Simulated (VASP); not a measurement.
Input:

```
BN
1.0
    4.20491     0.00000     0.00000
    0.00000     2.54239     0.00000
    0.00000     0.00000    25.96413
B N
10 10
Cartesian
  0.00000   0.00000  17.75259
  2.10245   1.27120  17.01866
  0.00000   1.27120  15.55080
  2.10245   0.00000  14.81687
  0.00000   0.00000  13.34902
  2.10245   1.27120  12.61511
  0.00000   1.27120  11.14726
  2.10245   0.00000  10.41333
  0.00000   0.00000   8.94547
  2.10245   1.27120   8.21155
  1.57684   0.00000  17.75259
  3.67930   1.27120  17.01866
  1.57684   1.27120  15.55080
  3.67930   0.00000  14.81687
  1.57684   0.00000  13.34902
  3.67930   1.27120  12.61511
  1.57684   1.27120  11.14726
  3.67930   0.00000  10.41333
  1.57684   0.00000   8.94547
  3.67930   1.27120   8.21155
```

These are PBEsol GGA, VASP's PBE PAW potentials (set 64) (plane waves; VASP) values and carry that method's errors. Numerical set-up: PREC = Normal, LREAL = Auto, EDIFF = 1E-5, 450 eV cut-off, 5×8×1 Γ-centred mesh, Gaussian smearing of 0.050 eV, potentials B N.

The lattice vectors are held fixed; only the ions move.

Task: The ions are relaxed. Give the cell that the relaxation ends in.

Result: 
```
BN
1.0
    4.20491     0.00000     0.00000
    0.00000     2.54239     0.00000
    0.00000     0.00000    25.96413
B N
10 10
Direct
  0.02924   0.00000   0.67507
  0.49370   0.50000   0.65949
  0.00469   0.50000   0.59811
  0.49824   0.00000   0.57104
  0.00067   0.00000   0.51405
  0.50067   0.50000   0.48595
  0.99824   0.50000   0.42896
  0.50469   0.00000   0.40189
  0.99370   0.00000   0.34051
  0.52924   0.50000   0.32493
  0.35759   0.00000   0.68157
  0.86772   0.50000   0.65892
  0.37436   0.50000   0.59852
  0.87416   0.00000   0.57125
  0.37464   0.00000   0.51382
  0.87464   0.50000   0.48618
  0.37416   0.50000   0.42875
  0.87436   0.00000   0.40148
  0.36772   0.00000   0.34108
  0.85759   0.50000   0.31843
```

Task: How much energy does the relaxation gain?

Result: The energy (σ→0) changes by -126.9 meV/atom, in 21 ionic steps.

```tsv
step	E(σ→0) (eV)	max force (eV/Å)	pressure (GPa)	volume (Å³)
1	-177.5631	5.965	-4.21	277.57
2	-178.5544	11.084	2.33	277.57
3	-179.8280	2.417	-1.39	277.57
4	-179.8344	2.730	-0.69	277.57
5	-180.0485	0.819	-1.18	277.57
6	-180.0738	0.671	-0.45	277.57
7	-180.0891	0.286	-0.74	277.57
8	-180.0946	0.115	-0.73	277.57
9	-180.0946	0.117	-0.73	277.57
10	-180.0966	0.132	-0.64	277.57
11	-180.0966	0.108	-0.65	277.57
12	-180.0979	0.079	-0.64	277.57
13	-180.0979	0.064	-0.64	277.57
14	-180.0986	0.061	-0.59	277.57
15	-180.0986	0.059	-0.60	277.57
16	-180.0992	0.056	-0.54	277.57
17	-180.0994	0.064	-0.49	277.57
18	-180.0998	0.049	-0.42	277.57
19	-180.0999	0.040	-0.37	277.57
20	-180.0999	0.039	-0.36	277.57
21	-180.1001	0.024	-0.35	277.57
```

The cell is a thin slab with vacuum, built from BN (wurtzite, a metastable high-pressure form): (100) face. The pressures are averaged over the whole cell, vacuum included, and the last one is mostly a numerical artefact: the stress along the vacuum should be near zero but is -0.92 GPa. They don't measure the slab's strain.
